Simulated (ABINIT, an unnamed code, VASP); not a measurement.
**K₂S (Fm-3m, 3 atoms in the cell) computed with different codes at matched settings**

Self-consistent single point.

```yaml
crystal:
  lattice:
    - [0.00000, 3.73649, 3.73649]
    - [3.73649, 0.00000, 3.73649]
    - [3.73649, 3.73649, 0.00000]
  atoms:
    - { symbol: K, position: [0.25000, 0.25000, 0.25000] }
    - { symbol: K, position: [0.75000, 0.75000, 0.75000] }
    - { symbol: S, position: [0.00000, 0.00000, 0.00000] }
```

All programs got the same cell, k-point mesh and kind of occupations (in the unnamed code's words: kpoints.mp_grid.grid = 6 6 6; scf.occupations.method = fermi_dirac; scf.occupations.width = 0.05 eV); potentials, basis and cutoffs are each program's usual ones.

| code | model | pressure (GPa) | gap on the mesh (eV) | cutoff |
|---|---|---|---|---|
| ABINIT | PBE, PAW (JTH v2.0 PBE PAW) | -0.03 | 2.310 | 21 Ha |
| VASP | PBE, VASP's PBE PAW potentials (set 64) | – | 2.312 | 300 eV |
| unnamed code | PBE, default PAW files | -0.07 | 2.312 | 420 eV |

A dash marks a value that a program does not give, or that is left out as unsure.

Gaps are read on the mesh.

The spread over the programs that give each value: pressure within 0.05 GPa; gap on the mesh within 0.002 eV.

The starting cell has typed, rounded lattice constants, without a prior relaxation at this level. Its lattice was rescaled by a random factor within 2.5 % of one.

Problem. Why do the programs differ, and what cannot be compared?

Solution. Differences of this kind can come from the potentials, where these differ, and from what each basis and cutoff leave unconverged. The zero of total energies and Fermi levels follows the potentials and each program's conventions, so they are not compared here. The unnamed code's pressure is given at a fixed set of plane waves, as the other plane-wave codes print theirs.

VASP's run is marked for a possible Pulay error in its stress at this cutoff; no cutoff test was made.

Left out of this page: Quantum ESPRESSO, GPAW, CP2K, Elk, FLEUR and SIESTA (not drawn, or without a comparable value).

The unnamed code is a program for electronic structure.

Keys are those of the unnamed code.
